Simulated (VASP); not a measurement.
Input:

```
CELL_PARAMETERS angstrom
      1.83780    -3.18315     0.00000
      1.83780     3.18315     0.00000
      0.00000     0.00000     5.68063
ATOMIC_POSITIONS crystal
  Dy 0.33333 0.66667 0.25000
  Dy 0.66667 0.33333 0.75000
```

These are vdW-DF2, VASP's PBE PAW potentials (set 64) (plane waves; VASP) values and carry that method's errors. Run with 520 eV cut-off, 13×13×7 Γ-centred mesh, tetrahedra with Blöchl corrections, potentials Dy_3. Only 13 bands were computed, so the upper part of the empty states is incomplete: there the density of states is too low and ends where the computed bands end.

The 4f electrons are frozen in the core of the lanthanide potential, so the 4f levels and their magnetism are missing.

Q: Tabulate the total density of states (states/eV per cell) against energy (eV; zero at the valence-band maximum or, without a gap, the Fermi level).

A: 
```
E (eV) | DOS (states/eV)
    -9.96 |  0.00
    -9.40 |  0.00
    -8.84 |  0.00
    -8.28 |  0.00
    -7.72 |  0.00
    -7.17 |  0.00
    -6.61 |  0.00
    -6.05 |  0.00
    -5.49 |  0.00
    -4.93 |  0.00
    -4.38 | # 0.19
    -3.82 | ## 0.31
    -3.26 | ### 0.44
    -2.70 | #### 0.67
    -2.14 | ######## 1.19
    -1.58 | ############ 1.75
    -1.03 | ############### 2.18
    -0.47 | ############## 2.12
     0.09 | ####################### 3.41
     0.65 | ########## 1.52
     1.20 | ############################## 4.51
     1.76 | ################# 2.54
     2.32 | ############## 2.09
```
Within 2 eV below the Fermi level the largest weight inside VASP's projection spheres is Dy d, then Dy p.

The compound is Dy in the hcp structure. It was relaxed first, which changed the volume by +5 %.
